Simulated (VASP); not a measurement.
Calculation: LDA (Ceperley-Alder, Perdew-Zunger), VASP's LDA PAW potentials (set 64) (plane waves; VASP 6.6.1).

Input for VASP

**INCAR**
```
SYSTEM = La
PREC = Accurate; ENCUT = 500; LREAL = F
LASPH = T
EDIFF = 1E-6; NELM = 100; ALGO = Normal
LMAXMIX = 6
ISMEAR = 1; SIGMA = 0.1
IBRION = 2; NSW = 40; ISIF = 3
EDIFFG = -0.02; PSTRESS = 200
LWAVE = F; LCHARG = F
```

POSCAR:
```
La
1
    1.5688016082    -2.7172448933     0.0000000000
    1.5688016082     2.7172448933    -0.0000000000
   -0.0000000000    -0.0000000000    10.3363359358
La
4
Direct
  0.0000000000   0.0000000000   0.5000000000
  0.0000000000   0.0000000000   0.0000000000
  0.3333330000   0.6666670000   0.2500000000
  0.6666670000   0.3333330000   0.7500000000
```

### KPOINTS
```
Automatic mesh
0
G
  11 11 3
```

POTCAR, in this order: La (LDA.64 set). Program: vasp_std.

The resulting files:

OSZICAR:
```
       N       E                     dE             d eps       ncg     rms          rms(c)
DAV:   1     0.552128995511E+03    0.55213E+03   -0.13974E+04  1704   0.248E+03
DAV:   2     0.119695382115E+03   -0.43243E+03   -0.42617E+03  2496   0.522E+02
DAV:   3    -0.708699729430E+00   -0.12040E+03   -0.11910E+03  3162   0.314E+02
DAV:   4    -0.183424217105E+02   -0.17634E+02   -0.17281E+02  3096   0.131E+02
DAV:   5    -0.206000774018E+02   -0.22577E+01   -0.22083E+01  3272   0.371E+01    0.114E+01
DAV:   6    -0.204787823137E+02    0.12130E+00   -0.36433E+00  3144   0.152E+01    0.610E+00
DAV:   7    -0.203294735662E+02    0.14931E+00   -0.90557E-01  3144   0.647E+00    0.886E-01
DAV:   8    -0.203540073291E+02   -0.24534E-01   -0.28130E-01  3296   0.285E+00    0.395E-01
DAV:   9    -0.203606692129E+02   -0.66619E-02   -0.66114E-02  3064   0.128E+00    0.318E-01
DAV:  10    -0.203616710868E+02   -0.10019E-02   -0.14031E-02  3104   0.534E-01    0.952E-02
DAV:  11    -0.203617786783E+02   -0.10759E-03   -0.32281E-03  3224   0.243E-01    0.352E-02
DAV:  12    -0.203618461998E+02   -0.67522E-04   -0.82772E-04  2680   0.818E-02    0.461E-03
DAV:  13    -0.203618702418E+02   -0.24042E-04   -0.22263E-04  1832   0.407E-02    0.751E-03
DAV:  14    -0.203618769624E+02   -0.67206E-05   -0.69057E-05  1720   0.293E-02    0.315E-03
DAV:  15    -0.203618791391E+02   -0.21767E-05   -0.22306E-05  1648   0.211E-02    0.114E-03
DAV:  16    -0.203618799344E+02   -0.79535E-06   -0.79758E-06  1568   0.127E-02
   1 F= -.93613696E+01 E0= -.93610233E+01  d E =-.936137E+01
```

**OUTCAR**
```
------------------------ aborting loop because EDIFF is reached ----------------------------------------
  FORCE on cell =-STRESS in cart. coord.  units (eV):
  Direction    XX          YY          ZZ          XY          YZ          ZX
  --------------------------------------------------------------------------------------
  Total       10.9877315     10.9877380     10.9935556      0.0000000      0.0000000      0.0000000
  in kB      199.7676695    199.7677873    199.8735577      0.0000000      0.0000000      0.0000000
  external PRESSURE =      -0.1969952 kB  Pullay stress =     200.0000000 kB
  volume of cell :       88.12
      direct lattice vectors                 reciprocal lattice vectors
     1.568801608 -2.717244893  0.000000000     0.318714615 -0.184009914  0.000000000
     1.568801608  2.717244893  0.000000000     0.318714615  0.184009914  0.000000000
     0.000000000  0.000000000 10.336335936     0.000000000  0.000000000  0.096746082
 POSITION                                       TOTAL-FORCE (eV/Angst)
 -----------------------------------------------------------------------------------
      0.00000      0.00000      5.16817         0.000000      0.000000      0.000000
      0.00000      0.00000      0.00000         0.000000      0.000000      0.000000
      1.56880      0.90575      2.58408         0.000000      0.000000      0.000000
      1.56880     -0.90575      7.75225        -0.000000     -0.000000      0.000000
 -----------------------------------------------------------------------------------
    total drift:                               -0.000000     -0.000000      0.000000
  FREE ENERGIE OF THE ION-ELECTRON SYSTEM (eV)
  ---------------------------------------------------
  free  energy   TOTEN  =       -20.3618799344 eV

  energy  without entropy=      -20.3608409239  energy(sigma->0) =      -20.36153360
  enthalpy is  TOTEN    =        -9.3613696428 eV   P V=       11.0005102917

 reached required accuracy - stopping structural energy minimisation
```
(Selected blocks of OUTCAR.)

**OUTCAR**
```
 val. band max:       14.1032055867   @ k =   0.0909  -0.0000   0.0000

 cond. band min:      14.1167385758   @ k =   0.1818  -0.0000   0.0000


 Fermi energy:        14.1042293708

 k-point     1 :       0.0000    0.0000    0.0000
  band No.  band energies     occupation
      1     -19.0235      2.00000
      2     -18.4710      2.00000
      3     -18.4681      2.00000
      4     -17.8109      2.00000
      5      -4.7990      2.00000
      6      -2.5068      2.00000
      7      -2.5042      2.00000
      8      -0.2209      2.00000
      9      -0.2209      2.00000
     10       0.0898      2.00000
     11       0.0898      2.00000
     12       0.0966      2.00000
     13       0.0966      2.00000
     14       0.3638      2.00000
     15       0.4312      2.00000
     16       0.4312      2.00000
     17      11.8424      2.00000
     18      12.5731      2.00000
     19      12.6766      2.00000
     20      12.8543      2.00000
     21      15.0376     -0.00000
     22      15.0768     -0.00000
     23      15.0842     -0.00000
     24      15.4136     -0.00000
     25      15.4967     -0.00000
     26      15.7182     -0.00000

 k-point     2 :       0.0909   -0.0000    0.0000
  band No.  band energies     occupation
      1     -18.9472      2.00000
      2     -18.4073      2.00000
      3     -18.4044      2.00000
      4     -17.7656      2.00000
      5      -4.6911      2.00000
      6      -2.5154      2.00000
      7      -2.5142      2.00000
      8      -0.6528      2.00000
      9      -0.3534      2.00000
     10      -0.2567      2.00000
     11      -0.2375      2.00000
     12      -0.0011      2.00000
     13       0.0047      2.00000
     14       0.0407      2.00000
     15       0.3159      2.00000
     16       0.3876      2.00000
     17      12.2692      2.00000
     18      12.9647      2.00000
     19      13.0505      2.00000
     20      13.2556      2.00000
     21      14.1032      1.01733
     22      14.3353     -0.00517
...
```

The crystal is elemental La, held in the dhcp structure of ambient pressure; at 20 GPa real lanthanum has left it for an fcc-derived structure. It was relaxed first under an external pressure of 20 GPa.
